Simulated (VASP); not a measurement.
```
CELL_PARAMETERS angstrom
      0.00000     2.15853     2.15853
      2.15853     0.00000     2.15853
      2.15853     2.15853     0.00000
ATOMIC_POSITIONS crystal
  Be 0.25000 0.25000 0.25000
  Be 0.75000 0.75000 0.75000
  C  0.00000 0.00000 0.00000
```

These are PBEsol GGA, VASP's PBE PAW potentials (set 64) (plane waves; VASP) values and carry that method's errors. Run with 600 eV cut-off, 12×12×12 Γ-centred mesh, Gaussian smearing of 0.050 eV, potentials Be C.

Stress in GPa, positive for a compressed cell; the cube axes lie along x, y and z, and the ions stay on their sites.

```csv
strain,σxx,σyy,σzz
none,-0.34,-0.34,-0.34
εzz = +0.5 %,-0.42,-0.42,-3.19
εzz = -0.5 %,-0.24,-0.24,2.57
εzz = +1.0 %,-0.50,-0.50,-5.99
εzz = -1.0 %,-0.13,-0.13,5.54
εzz = +1.5 %,-0.56,-0.56,-8.74
εzz = -1.5 %,-0.01,-0.01,8.57
εzz = +2.0 %,-0.61,-0.61,-11.43
εzz = -2.0 %,0.12,0.12,11.65
```

Problem. Fit C11 and C12 to these rows, and predict the stress for εzz = +3.0 %.

Solution. Least squares on Δσ_i = −C11 ε_i − C12 (ε_j + ε_k) over all components shown gives C11 = 577 GPa and C12 = 18 GPa, and so σxx, σyy, σzz = -0.89, -0.89, -17.65 GPa. The run gave -0.68, -0.68, -16.68 GPa; the difference holds the non-linear terms and numerical noise.

Left out are shears, moved atoms, failed runs and, from the fit, strains over 2.5 %.

The compound is Be2C in the antifluorite structure.
